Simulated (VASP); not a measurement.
Level of theory: PBE GGA, VASP's PBE PAW potentials (set 64) (plane waves; VASP 6.6.1).

A VASP calculation is set up with these files.

KPOINTS:
```
Automatic mesh
0
Gamma
12 12 12
0 0 0
```

INCAR:
```
ALGO  =  Normal
EDIFF  =  1E-7
ENCUT  =  480
GGA  =  PE
ISIF  =  2
ISMEAR  =  1
LASPH  =  .True.
LCHARG  =  .False.
LMAXMIX  =  4
LREAL  =  .False.
LWAVE  =  .False.
NELM  =  100
PREC  =  Accurate
SIGMA  =  0.1
SYSTEM  =  MoSi2
```

POSCAR:
```
MoSi2
7.8678210
 -0.2043981840   0.2043981840   0.5000000302
  0.2043981840  -0.2043981840   0.5000000302
  0.2043981840   0.2043981840  -0.5000000302
Si Mo
2 1
Cart
 -0.0254199988   0.0000000000   0.6649020336
 -0.0000000000   0.0000000000   0.3350980269
  0.0000000000   0.0000000000   0.0000000000
```

POTCAR, in this order: Si Mo_sv (PBE.64 set). Program: vasp_std.

The run wrote:

OUTCAR:
```
 ion  position               nearest neighbor table
   1  0.665  0.603  0.938-   3 2.50   3 2.50   2 2.52   2 2.52   2 2.60   3 2.64   3 2.75   3 2.75
                             2 2.77   2 2.77
   2  0.335  0.335  0.000-   1 2.52   1 2.52   1 2.60   3 2.62   3 2.62   3 2.62   3 2.62   3 2.64
                             1 2.77   1 2.77
   3  0.000  0.000  0.000-   1 2.50   1 2.50   2 2.62   2 2.62   2 2.62   2 2.62   2 2.64   1 2.64
                             1 2.75   1 2.75
  LATTYP: Found a body centered tetragonal cell.
 ALAT       =     3.2163366490
 C/A-ratio  =     2.4462058343
 Subroutine PRICEL returns:
 Original cell was already a primitive cell.
 Subroutine GETGRP returns: Found  2 space group operations
The static configuration has the point symmetry C_1h.
The dynamic configuration has the point symmetry C_1h.
 Subroutine INISYM returns: Found  2 space group operations
 Subroutine IBZKPT returns following result:
 Found    476 irreducible k-points:

 Following reciprocal coordinates:
            Coordinates               Weight
  0.000000  0.000000  0.000000      1.000000
  0.083333 -0.000000  0.000000      4.000000
 -0.000000  0.083333  0.000000      2.000000
  0.083333 -0.000000 -0.083333      2.000000
...
```

**OSZICAR**
```
       N       E                     dE             d eps       ncg     rms          rms(c)
DAV:   1     0.115245606568E+03    0.11525E+03   -0.10998E+04 14312   0.131E+03
DAV:   2    -0.211439019310E+02   -0.13639E+03   -0.13462E+03 17619   0.324E+02
DAV:   3    -0.240111855068E+02   -0.28673E+01   -0.28164E+01 19153   0.425E+01
DAV:   4    -0.240246562225E+02   -0.13471E-01   -0.13468E-01 16394   0.345E+00
DAV:   5    -0.240247765533E+02   -0.12033E-03   -0.12032E-03 19467   0.298E-01    0.212E+01
DAV:   6    -0.232759454737E+02    0.74883E+00   -0.75800E+00 16695   0.187E+01    0.469E+00
DAV:   7    -0.231440883822E+02    0.13186E+00   -0.11787E+00 16038   0.689E+00    0.447E+00
DAV:   8    -0.231086402323E+02    0.35448E-01   -0.12759E-01 17185   0.296E+00    0.462E-01
DAV:   9    -0.231079848171E+02    0.65542E-03   -0.25311E-03 17689   0.453E-01    0.250E-01
DAV:  10    -0.231079329552E+02    0.51862E-04   -0.77654E-04 17339   0.254E-01    0.572E-02
DAV:  11    -0.231079203496E+02    0.12606E-04   -0.23330E-04 16786   0.121E-01    0.375E-02
DAV:  12    -0.231079167414E+02    0.36082E-05   -0.26429E-05 16345   0.370E-02    0.726E-03
DAV:  13    -0.231079163347E+02    0.40671E-06   -0.70778E-07 17913   0.720E-03    0.146E-03
DAV:  14    -0.231079162451E+02    0.89539E-07   -0.12414E-08  8960   0.106E-03
   1 F= -.23107916E+02 E0= -.23107814E+02  d E =-.306306E-03
```

File OUTCAR:
```
------------------------ aborting loop because EDIFF is reached ----------------------------------------
  FORCE on cell =-STRESS in cart. coord.  units (eV):
  Direction    XX          YY          ZZ          XY          YZ          ZX
  --------------------------------------------------------------------------------------
  Total        0.3917009      0.8529573      0.5307445      0.0000000      0.0000000      0.3229296
  in kB       15.4211822     33.5807478     20.8952986      0.0000000      0.0000000     12.7136682
  external PRESSURE =      23.2990762 kB  Pullay stress =       0.0000000 kB
  volume of cell :       40.70
      direct lattice vectors                 reciprocal lattice vectors
    -1.608168325  1.608168325  3.933910738     0.000000000  0.310912727  0.127099986
     1.608168325 -1.608168325  3.933910738     0.310912727  0.000000000  0.127099986
     1.608168325  1.608168325 -3.933910738     0.310912727  0.310912727  0.000000000
 POSITION                                       TOTAL-FORCE (eV/Angst)
 -----------------------------------------------------------------------------------
      1.40817      1.60817      1.29742         1.526853     -0.000000      0.140558
      0.00000      0.00000      2.63649        -0.594466      0.000000      0.168950
      0.00000      0.00000      0.00000        -0.932387      0.000000     -0.309509
 -----------------------------------------------------------------------------------
    total drift:                               -0.000073     -0.000000      0.000003
  FREE ENERGIE OF THE ION-ELECTRON SYSTEM (eV)
  ---------------------------------------------------
  free  energy   TOTEN  =       -23.1079162451 eV

  energy  without entropy=      -23.1076099393  energy(sigma->0) =      -23.10781414
```
(Selected blocks of OUTCAR.)

The compound is MoSi2 in the MoSi2 type structure. This cell was strained or had an atom moved on purpose.
